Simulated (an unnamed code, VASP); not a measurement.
## One calculation of CsSc3Fe, two programs

```xyz
5
Lattice="4.7668 0.0000 0.0000 0.0000 4.7668 0.0000 0.0000 0.0000 4.7668" Properties=species:S:1:pos:R:3 pbc="T T T"
Cs    0.0000    0.0000    0.0000
Sc    0.0000    2.3834    2.3834
Sc    2.3834    0.0000    2.3834
Sc    2.3834    2.3834    0.0000
Fe    2.3834    2.3834    2.3834
```

Alike in both runs: task relaxation of cell and atoms; functional PBE; k mesh 4 × 4 × 4; occupations gaussian, width 0.1 eV; no spin polarisation.

```csv
,VASP,unnamed code
version,VASP 6.6.1,unnamed code
potentials or method,"VASP PAW PBE potentials, release 64 (Cs_sv, Sc_sv, Fe)","scalar-relativistic, plane waves, PAW"
plane-wave cutoff (eV),600,420
valence electrons in the cell,50,58
```

The unnamed code gave:

* gap on the k mesh at the Fermi level, each at its own relaxed structure (eV): none
* relaxed volume (Å³/atom): 26.74
* relaxed cell length with the largest relative difference (Å): 5.113
* energy change over the relaxation (meV/atom): -181

Problem. What did VASP give for the same quantities?

Solution. gap on the k mesh at the Fermi level, each at its own relaxed structure (eV): none; relaxed volume (Å³/atom): 26.88; relaxed cell length with the largest relative difference (Å): 5.122; energy change over the relaxation (meV/atom): -186.

A gap of «none» marks a metal or a gap that the smearing closes. The two sets of potentials don't hold the same shells in valence.

Caveats: the volume moved by over 15 % (VASP). Spin polarisation is off, so any magnetic state and its effect on volume and gap are missing. The runs have no spin-orbit coupling, so splittings on Cs are missing.

Run times:

- unnamed code: 15 s of wall time on 1 thread of an Arm Neoverse V1, started by `dft run input.yaml --threads 1 --pin off --max-ram 2560MiB --backend cpu --events-out ev --progress --plain --runs-dir out`.

Each time is that of a single run on a host shared with other jobs, which can slow it. The unnamed code's time covers its whole relaxation, of 5 steps. The unnamed code was a development build. These times show the scale of the cost.
